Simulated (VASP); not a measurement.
VASP runs on MgTe (space group P6_3mc) share one base input (PBE GGA, plane waves, VASP's PBE PAW potentials (set 64)) and change the settings named in each case.

INCAR:
```
# general
SYSTEM  = MgTe
PREC    = Accurate
ENCUT   = 300
LREAL   = .FALSE.
LASPH   = .TRUE.

# electronic loop
EDIFF   = 1E-6
NELM    = 100
ALGO    = Normal
LMAXMIX = 4

# smearing
ISMEAR  = 0
SIGMA   = 0.01

# functional
GGA     = PE

# ions
ISIF    = 2

# output
LWAVE   = .FALSE.
LCHARG  = .FALSE.
```

**POSCAR**
```
MgTe
1.0
  4.6985290000   0.0000000000   0.0000000000
 -2.3492640000   4.0690450000   0.0000000000
  0.0000000000   0.0000000000   7.6133420000
Mg Te
2 2
Direct
  0.3333330000   0.6666670000   0.9959900000
  0.6666670000   0.3333330000   0.4959900000
  0.3333330000   0.6666670000   0.3740100000
  0.6666670000   0.3333330000   0.8740100000
```

File KPOINTS:
```
Automatic mesh
0
Gamma
4 4 3
0 0 0
```

POTCAR, in this order: Mg Te (PBE.64 set). Program: vasp_std.

```json
[
 {"change": "base run", "E (eV/atom)": "-3.1858", "P (GPa)": "-1.61"},
 {"change": "ENCUT = 390", "E (eV/atom)": "-3.1861", "P (GPa)": "-1.61"},
 {"change": "EDIFF = 1E-03", "E (eV/atom)": "-3.1857", "P (GPa)": "-1.59"},
 {"change": "KPOINTS 4×4×3 Γ-centred mesh shifted by (0.5, 0.5, 0.5)", "E (eV/atom)": "-3.1944", "P (GPa)": "-1.67"},
 {"change": "ISYM = 0", "E (eV/atom)": "-3.1858", "P (GPa)": "-1.61"},
 {"change": "NBANDS = 10", "E (eV/atom)": "-3.1858", "P (GPa)": "-1.61"}
]
```
 Energies of different potentials or functionals have different zeros.

The structure comes from a computed database's MgTe entry; how it stands against other phases isn't given here. The cell was not relaxed at this level.
